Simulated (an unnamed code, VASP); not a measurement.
One calculation of Cu3GeS4, two programs

The input INCAR:

```
SYSTEM = Cu3GeS4
ALGO = Normal
EDIFF = 1E-6
ENCUT = 520
GGA = PE
ISIF = 2
ISMEAR = -1
LASPH = .TRUE.
LCHARG = .TRUE.
LELF = .TRUE.
LREAL = .FALSE.
LVHAR = .TRUE.
LWAVE = .FALSE.
NBANDS = 46
NELM = 80
PREC = Accurate
SIGMA = 0.1
```

KPOINTS

```
k-points
0
G
  4 4 4
  0 0 0
```

The input POSCAR:

```
Cu3GeS4
1.0
    5.3752620000      0.0000000000      0.0000000000
    0.0000000000      5.3752620000      0.0000000000
    0.0000000000      0.0000000000      5.3752620000
Ge Cu S
1 3 4
Direct
    0.0000000000      0.0000000000      0.0000000000
    0.5000000000      0.0000000000      0.0000000000
    0.0000000000      0.5000000000      0.0000000000
    0.0000000000      0.0000000000      0.5000000000
    0.2350000000      0.2350000000      0.2350000000
    0.2350000000      0.7650000000      0.7650000000
    0.7650000000      0.7650000000      0.2350000000
    0.7650000000      0.2350000000      0.7650000000
```

Input for the unnamed code:

```yaml
crystal:
  lattice:
    - [5.375262, 0.0, 0.0]
    - [0.0, 5.375262, 0.0]
    - [0.0, 0.0, 5.375262]
  atoms:
    - { symbol: Ge, position: [0.0, 0.0, 0.0] }
    - { symbol: Cu, position: [0.5, 0.0, 0.0] }
    - { symbol: Cu, position: [0.0, 0.5, 0.0] }
    - { symbol: Cu, position: [0.0, 0.0, 0.5] }
    - { symbol: S, position: [0.235, 0.235, 0.235] }
    - { symbol: S, position: [0.235, 0.765, 0.765] }
    - { symbol: S, position: [0.765, 0.765, 0.235] }
    - { symbol: S, position: [0.765, 0.235, 0.765] }
  symmetry: { tolerance: 0.0003 }
kpoints:
  mp_grid: { grid: [4, 4, 4], shift: [0, 0, 0] }
magnetization:
  spin_polarized: false
scf:
  occupations: { method: fermi_dirac }
hamiltonian:
  pseudopotentials: { kind: paw }
  xc: pbe
basis:
  ecutwfc: 420
output:
  forces: true
  stress: true
  eigenvalues: true
  write_density: true
  write_potential: true
  elf: true
  volumetric_format: npy
```

The cell was built by a generator and needn't be a form met in nature.

Alike in both runs: task single point; functional PBE; k mesh 4 × 4 × 4; no spin polarisation.

```csv
,VASP,unnamed code
version,VASP 6.6.1,unnamed code
potentials or method,"VASP PAW PBE potentials, release 64 (Ge_d, Cu, S)",PAW plane waves
plane-wave cutoff (eV),520,420
occupations,"fermi-dirac, width 0.1 eV",fermi-dirac
valence electrons in the cell,71,95
```

```csv
,VASP,unnamed code,unnamed code less VASP
gap on the k mesh at the Fermi level (eV),none,none,-
pressure (GPa),9.1,9.2,+0.10
rms of the force components (eV/Å),0.561,0.575,+0.0138
```

Atom by atom the forces differ by 0.014 eV/Å (rms over components). A gap of «none» marks a metal or a gap that the smearing closes. The two sets of potentials don't hold the same shells in valence.

Caveats: the run has no spin polarisation; forces of over 1 eV/Å show positions far from the minimum, so gaps and moduli don't describe the material at rest.
